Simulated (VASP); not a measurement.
Method: PBE GGA, VASP's PBE PAW potentials (set 64) (plane waves; VASP).

Input for VASP

File POSCAR:
```
CuI
1
    0.0000000000     2.8770920403     2.8770920403
    2.8770920403     0.0000000000     2.8770920403
    2.8770920403     2.8770920403     0.0000000000
Cu I
1 1
Direct
  0.0000000000   0.0000000000   0.0000000000
  0.2500000000   0.2500000000   0.2500000000
```

### KPOINTS
```
K-points
0
Gamma
 8 8 8
```

INCAR:
```
SYSTEM = CuI
PREC = Accurate
ENCUT = 500
EDIFF = 1E-6
NELM = 100
ALGO = Normal
LREAL = .FALSE.
LASPH = .TRUE.
ISMEAR = 0
SIGMA = 0.05
GGA = PE
LMAXMIX = 4
LWAVE = .FALSE.
LCHARG = .FALSE.
IBRION = 2
ISIF = 3
NSW = 40
EDIFFG = -0.02
PSTRESS = 200
```

POTCAR, in this order: Cu I (PBE.64 set). Program: vasp_std.

Energy and stress use the plane-wave basis of the starting cell. Unless said otherwise, spin-orbit coupling is left out, though it shifts the bands of the heavy elements here.

Task: Predict the energy per atom (σ→0), volume per atom, band gap (on the k-mesh).

Result: 
- energy per atom (σ→0) = -2.473 eV/atom
- band gap (on the k-mesh) = 1.96 eV
- volume per atom = 21.66 Å^3/atom

**OSZICAR**
```
...
       N       E                     dE             d eps       ncg     rms          rms(c)
DAV:   1    -0.494667206394E+01    0.91833E-02   -0.15343E-02   774   0.342E+00    0.246E-01
DAV:   2    -0.494612377847E+01    0.54829E-03   -0.93333E-03   809   0.352E+00    0.106E-01
DAV:   3    -0.494575102270E+01    0.37276E-03   -0.19033E-03   814   0.169E+00    0.426E-02
DAV:   4    -0.494571903905E+01    0.31984E-04   -0.10439E-04   839   0.970E-02    0.138E-02
DAV:   5    -0.494571745104E+01    0.15880E-05   -0.51108E-06   950   0.733E-02    0.995E-03
DAV:   6    -0.494571694672E+01    0.50432E-06   -0.70710E-07   387   0.142E-02
   4 F= 0.46203424E+00 E0= 0.46203424E+00  d E =-.147516E+00
```

The compound is CuI in the zinc blende structure. This run relaxes it under an external pressure of 20 GPa, where real CuI has already gone over to denser phases, so the cell is hypothetical. F and E0 in the last line of OSZICAR include the pressure-volume term; the energy per atom doesn't. Symmetry was kept, so distortions that lower it aren't found.
